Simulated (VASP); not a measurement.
# GeBr4 (P3m1) in VASP: relaxation of cell and atoms with PBE

Aim: the relaxation of cell and atoms of GeBr4 with PBE.

All numbers are computed with VASP 6.6.1; they aren't measurements. Logs are shortened: lines on timing, memory, paths and dates and some standing lists are left out, and cuts for length are marked.

## 1. The cell of the first run

Symmetry: P3m1, No. 156, trigonal system. The conventional cell has a = 5.747 Å, b = 5.747 Å, c = 5.374 Å, α = 90.00°, β = 90.00°, γ = 120.00°. Within 2.3 Å of Ge (site symmetry 3m) lie 3 Br at 1.77 Å. Within 2.3 Å of Br (site symmetry m) lie 1 Ge at 1.77 Å. Within 4.4 Å of Br (site symmetry 3m) lie 6 Br at 3.38 Å and 3 Ge at 3.39 Å.

The cell was generated, and may not be a known phase.

## 2. Relaxation of cell and atoms, PBE

Input file INCAR:

```
PREC     = Accurate       # precision mode
ENCUT    = 500            # plane-wave cutoff, eV
EDIFF    = 1E-7           # SCF threshold, eV
ISMEAR   = 0              # smearing method
SIGMA    = 0.15           # smearing width, eV
LREAL    = F              # projectors in reciprocal space
LASPH    = T              # aspherical terms in the spheres
NELM     = 120            # most SCF steps
ALGO     = Normal         # electronic algorithm
ISIF     = 3              # what is computed and relaxed
LWAVE    = F              # write WAVECAR
LCHARG   = F              # write CHGCAR
GGA      = PE             # functional
IBRION   = 2              # ionic algorithm
NSW      = 36             # ionic steps
EDIFFG   = -0.08          # ionic threshold
GGA_COMPAT= F            
NELMIN   = 4
```

Input file KPOINTS:

```
Automatic mesh
0
Gamma
  3 3 2
```

Input file POSCAR:

```
GeBr4
1.0
    5.7467911200      0.0000000000      0.0000000000
   -2.8733955600      4.9768671000      0.0000000000
    0.0000000000      0.0000000000      5.3743773500
Ge Br
1 4
Direct
    0.3333333300      0.6666666700      0.5311719200
    0.1927049500      0.8072950500      0.3303481700
    0.1927049500      0.3854098900      0.3303481700
    0.6145901100      0.8072950500      0.3303481700
    0.6666666700      0.3333333300      0.6584599000
```

Potentials or basis: VASP PAW PBE potentials, release 64 (Ge_d, Br).

Command:

```console
$ cat potpaw_PBE.64/Ge_d/POTCAR potpaw_PBE.64/Br/POTCAR > POTCAR
$ mpirun -np 1 vasp_std > vasp.out
```

OUTCAR:

```text
PREC = Accurate
   ENCUT = 500
   EDIFF = 1E-7
   ISMEAR = 0
   LREAL = F
   LASPH = T
   NELM = 120
   ISIF = 3
   GGA = PE
   IBRION = 2
   NSW = 36
   EDIFFG = -0.08
   NELMIN = 4

 ion  position               nearest neighbor table
   1  0.333  0.667  0.531-   2 1.77   3 1.77   4 1.77
   2  0.193  0.807  0.330-   1 1.77   3 2.42   4 2.42
   3  0.193  0.385  0.330-   1 1.77   2 2.42   4 2.42
   4  0.615  0.807  0.330-   1 1.77   3 2.42   2 2.42
   5  0.667  0.333  0.658-

  LATTYP: Found a hexagonal cell.
 ALAT       =     5.7467911200
 C/A-ratio  =     0.9351962230

  Lattice vectors:

 A1 = (   5.7467911200,   0.0000000000,   0.0000000000)
 A2 = (  -2.8733955600,   4.9768671000,   0.0000000000)
 A3 = (   0.0000000000,   0.0000000000,   5.3743773500)

Analysis of symmetry for initial positions (statically):
=====================================================================
 Subroutine PRICEL returns:
 Original cell was already a primitive cell.

 Routine SETGRP: Setting up the symmetry group for a
 hexagonal supercell.

 Subroutine GETGRP returns: Found  6 space group operations
 (whereof  6 operations were pure point group operations)
 out of a pool of 24 trial point group operations.

The static configuration has the point symmetry C_3v.

Analysis of symmetry for dynamics (positions and initial velocities):
=====================================================================
 Subroutine PRICEL returns:
 Original cell was already a primitive cell.

 Routine SETGRP: Setting up the symmetry group for a
 hexagonal supercell.

 Subroutine GETGRP returns: Found  6 space group operations
 (whereof  6 operations were pure point group operations)
 out of a pool of 24 trial point group operations.

The dynamic configuration has the point symmetry C_3v.

 Subroutine INISYM returns: Found  6 space group operations
 (whereof  6 operations are pure point group operations),
 and found     1 'primitive' translations

----------------------------------------------------------------------------------------

                                     Primitive cell

  volume of cell :     153.7127

  direct lattice vectors                    reciprocal lattice vectors
     5.746791120  0.000000000  0.000000000     0.174010153  0.100464808  0.000000000
    -2.873395560  4.976867100  0.000000000     0.000000000  0.200929617  0.000000000
     0.000000000  0.000000000  5.374377350     0.000000000  0.000000000  0.186068066
[... 89 lines left out ...]
   IMIX   =      4    mixing-type and parameters
     AMIX     =   0.40;   BMIX     =  1.00
     AMIX_MAG =   1.60;   BMIX_MAG =  1.00
  volume/ion in A,a.u.               =      30.74       207.46
  Fermi-wavevector in a.u.,A,eV,Ry     =   1.062318  2.007491 15.354453  1.128520
  Thomas-Fermi vector in A             =   2.197765
   LORBIT       =      0    0 simple, 1 ext, 2 COOP (PROOUT), +10 PAW based schemes
   GGA     = PE    functional components
   LHFCALC =     F    Hartree Fock is set to
   AEXX    =    0.0000 exact exchange contribution
   IVDW    =     0    specifies the selected vdW correction
   LEPSILON=     F    determine dielectric tensor
   LRPA    =     F    only Hartree local field effects (RPA)
 conjugate gradient relaxation of ions
 non-spin polarized calculation
 Gauss-broadening in eV      SIGMA  =   0.15
  energy-cutoff  :      500.00
  volume of cell :      153.71
 maximum number of plane-waves:      3914
 NGX is ok and might be reduce to    42
   NGX = 21   NGY = 21   NGZ = 19

--------------------------------------- Ionic step        1  -------------------------------------------

 number of electron      41.9999990 magnetization

 Free energy of the ion-electron system (eV)
  ---------------------------------------------------
  ext. energy  EPLUGINS =         0.00000000
  ---------------------------------------------------
  free energy    TOTEN  =         8.86948650 eV

  energy without entropy =        8.96830730  energy(sigma->0) =        8.91889690

------------------------ aborting loop because EDIFF is reached ----------------------------------------

  FORCE on cell =-STRESS in cart. coord.  units (eV):
  Direction    XX          YY          ZZ          XY          YZ          ZX
  --------------------------------------------------------------------------------------
  -------------------------------------------------------------------------------------
  Total       62.0718072     62.0718072     47.5077472      0.0000000      0.0000000     -0.0000000
  in kB      646.9867111    646.9867111    495.1826362      0.0000000      0.0000000     -0.0000000
  external PRESSURE =     596.3853528 kB  Pullay stress =       0.0000000 kB
[... 98 lines left out ...]
  FREE ENERGIE OF THE ION-ELECTRON SYSTEM (eV)
  ---------------------------------------------------
  free  energy   TOTEN  =        -2.7235738905 eV

  energy  without entropy=       -2.6347275086  energy(sigma->0) =       -2.67915070

[... ionic steps 4 to 20 ...]

--------------------------------------- Ionic step       21  -------------------------------------------

 number of electron      41.9999997 magnetization

------------------------ aborting loop because EDIFF is reached ----------------------------------------
[... 34 lines left out ...]
--------------------------------------- Ionic step       22  -------------------------------------------

 number of electron      41.9999998 magnetization

 E-fermi :   0.0404     XC(G=0):  -7.5565

 val. band max:       -0.2339149296   @ k =   0.3333   0.3333   0.5000
 cond. band min:       0.2808175331   @ k =   0.0000   0.0000   0.0000
 fundamental gap:      0.5147324627
 Fermi energy:         0.0403544859

 k-point     1 :       0.0000    0.0000    0.0000
  band No.  band energies     occupation
      1     -24.9189      2.00000
      2     -24.9189      2.00000
      3     -24.9110      2.00000
      4     -24.9110      2.00000
      5     -24.9042      2.00000
      6     -16.2547      2.00000
[... 195 lines left out ...]
--------------------------------------- Ionic step       23  -------------------------------------------

 number of electron      42.0000012 magnetization

 Free energy of the ion-electron system (eV)
  ---------------------------------------------------
  ext. energy  EPLUGINS =         0.00000000
  ---------------------------------------------------
  free energy    TOTEN  =       -11.22789334 eV

  energy without entropy =      -11.22455265  energy(sigma->0) =      -11.22622299

 E-fermi :  -0.0327     XC(G=0):  -7.5183

 val. band max:       -0.2783142040   @ k =   0.3333   0.3333   0.5000
 cond. band min:       0.1714090920   @ k =   0.0000   0.0000   0.0000
 fundamental gap:      0.4497232960
 Fermi energy:        -0.0326789335

 k-point     1 :       0.0000    0.0000    0.0000
  band No.  band energies     occupation
      1     -24.9698      2.00000
      2     -24.9698      2.00000
      3     -24.9616      2.00000
      4     -24.9616      2.00000
      5     -24.9545      2.00000
      6     -16.3061      2.00000
[... 189 lines left out ...]
  FREE ENERGIE OF THE ION-ELECTRON SYSTEM (eV)
  ---------------------------------------------------
  free  energy   TOTEN  =       -11.2278933354 eV

  energy  without entropy=      -11.2245526513  energy(sigma->0) =      -11.22622299

 reached required accuracy - stopping structural energy minimisation
```

OSZICAR:

```text
N       E                     dE             d eps       ncg     rms          rms(c)
DAV:   1     0.443222589948E+03    0.44322E+03   -0.19125E+04   360   0.224E+03
DAV:   2     0.655487746466E+02   -0.37767E+03   -0.37202E+03   356   0.551E+02
DAV:   3     0.103881122422E+02   -0.55161E+02   -0.54857E+02   347   0.162E+02
[... 333 lines left out ...]
DAV:   4    -0.112280103236E+02    0.29404E-03   -0.60112E-04   386   0.182E-01    0.150E-01
DAV:   5    -0.112278954705E+02    0.11485E-03   -0.16027E-04   348   0.891E-02    0.274E-02
DAV:   6    -0.112278931445E+02    0.23260E-05   -0.27961E-05   309   0.570E-02    0.745E-03
DAV:   7    -0.112278932568E+02   -0.11225E-06   -0.11213E-06   337   0.940E-03    0.267E-03
DAV:   8    -0.112278933354E+02   -0.78657E-07   -0.17603E-07   217   0.368E-03
  23 F= -.11227893E+02 E0= -.11226223E+02  d E =-.332267E-02
```

CONTCAR:

```text
GeBr4
   1.00000000000000
     5.8411437678713298    0.0000000000000000    0.0000000000000000
    -2.9205718839356649    5.0585788899652293   -0.0000000000000000
    -0.0000000000000000    0.0000000000000000    6.1032771569280433
  Ge              Br
     1     4
Direct
     0.3333333300000021    0.6666666699999979    0.6146461017550250
     0.1649864827570588    0.8350135172404427    0.2829993638983841
     0.1649864827595574    0.3299729555191140    0.2829993638983840
     0.6700270444833847    0.8350135172404427    0.2829993638983840
     0.6666666699999979    0.3333333300000021    0.7170321365498201

  0.00000000E+00  0.00000000E+00  0.00000000E+00
  0.00000000E+00  0.00000000E+00  0.00000000E+00
  0.00000000E+00  0.00000000E+00  0.00000000E+00
  0.00000000E+00  0.00000000E+00  0.00000000E+00
  0.00000000E+00  0.00000000E+00  0.00000000E+00
```

Wall time 12 min (1 thread of Intel Xeon (Emerald Rapids), shared host); peak memory 0.26 GiB.

Results:

* Free energy: -11.2279 eV
* Relaxed volume: 36.07 Å³/atom
* Relaxed cell: a = 5.841 Å, b = 5.841 Å, c = 6.103 Å, α = 90.00°, β = 90.00°, γ = 120.00°
* Space group after relaxing (to 0.1 Å): P3m1 (No. 156)
* Pressure after relaxing: 0.1 GPa
* Largest force after relaxing: 0.054 eV/Å
* Band gap on the k mesh: zero (bands 21 and 22 overlap by 1.07 eV)

Forces on the atoms (eV/Å):
```
Ge   0.000  0.000  0.025
Br   0.003 -0.001 -0.026
Br   0.000  0.003 -0.026
Br  -0.003 -0.001 -0.026
Br   0.000  0.000  0.054
```

Stress tensor (GPa, compression positive):
```
0.05 0.00 0.00
0.00 0.05 0.00
0.00 0.00 0.22
```

Final structure:
```yaml
crystal:
  lattice:
    - [5.84114, 0.00000, 0.00000]
    - [-2.92057, 5.05858, 0.00000]
    - [0.00000, 0.00000, 6.10328]
  atoms:
    - { symbol: Ge, position: [0.33333, 0.66667, 0.61465] }
    - { symbol: Br, position: [0.16499, 0.83501, 0.28300] }
    - { symbol: Br, position: [0.16499, 0.32997, 0.28300] }
    - { symbol: Br, position: [0.67003, 0.83501, 0.28300] }
    - { symbol: Br, position: [0.66667, 0.33333, 0.71703] }
```

Levels at points of the mesh, in eV from the Fermi level:
```tsv
k point	band 17	band 18	band 19	band 20	band 21	band 22	band 23	band 24	band 25
(0.00, 0.00, 0.00)	-0.81	-0.81	-0.28	0.20	0.76	0.76	2.64	2.76	2.76
(0.00, 0.00, 0.50)	-0.88	-0.88	-0.55	0.21	0.77	0.77	2.39	3.11	3.11
```

Caveat: the k points lie up to 0.51 Å⁻¹ apart in the final cell, too coarse for converged energies and pressures of a metal; the volume moved by over 15 % at a fixed basis, so the end points are rough; the relaxation stopped at a loose force limit of 0.08 eV/Å, so its end isn't a converged minimum.

The gap in the log of VASP goes by the Fermi energy; the results here count the filled bands.